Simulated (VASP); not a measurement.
```xyz
6
Lattice="4.6453 0.0000 0.0000 0.0000 4.6453 0.0000 0.0000 0.0000 3.2033" Properties=species:S:1:pos:R:3 pbc="T T T"
Co     0.0000     0.0000     0.0000
Co     2.3226     2.3226     1.6016
F      1.4120     1.4120     0.0000
F      3.2333     3.2333     0.0000
F      0.9106     3.7346     1.6016
F      3.7346     0.9106     1.6016
```

Calculation: r2SCAN meta-GGA, VASP's PBE PAW potentials (set 64) (plane waves; VASP 6.6.1). Numerical set-up: 520 eV cut-off, 6×6×8 Γ-centred mesh, tetrahedra with Blöchl corrections, potentials Co F.

The run has a spin-polarised start. It ended ferromagnetic (6 μB per cell), whereas real CoF2 orders antiferromagnetically. Other spin orders were not tried in this run.

Question: Tabulate the total density of states (states/eV per cell) against energy (eV; zero at the valence-band maximum or, without a gap, the Fermi level).

Answer: 
```
E (eV) | DOS (states/eV)
    -9.94 |  0.00
    -9.58 |  0.00
    -9.22 |  0.00
    -8.74 |  0.00
    -8.38 |  0.00
    -8.02 | # 0.33
    -7.66 | ######### 2.65
    -7.30 | ############## 4.16
    -6.82 | ##################### 6.13
    -6.46 | ######################### 7.59
    -6.10 | ################# 5.14
    -5.74 | ############################## 8.96
    -5.38 | ########################## 7.79
    -4.90 | ################ 4.76
    -4.54 | ############################ 8.38
    -4.18 | ####################### 6.82
    -3.82 | ## 0.59
    -3.46 | ## 0.48
    -2.98 | ######### 2.68
    -2.62 | ########## 2.89
    -2.26 | ########### 3.38
    -1.90 | ################ 4.78
    -1.42 | ######## 2.36
    -1.06 | ########### 3.22
    -0.70 | # 0.34
    -0.34 | ############### 4.38
     0.02 | # 0.33
     0.50 |  0.00
     0.86 |  0.00
     1.22 |  0.00
     1.58 | # 0.26
     1.94 | ########### 3.29
     2.42 | # 0.27
     2.78 | ############ 3.61
     3.14 | ######### 2.61
     3.50 | ################## 5.34
     3.86 | # 0.27
     4.34 | # 0.22
     4.70 | # 0.27
     5.06 | # 0.34
```
Within 2 eV below the valence-band maximum the largest weight inside VASP's projection spheres is Co d.

The structure comes from a computed database's CoF2 entry (P4_2/mnm); how it stands against other phases isn't given here. It was relaxed first.
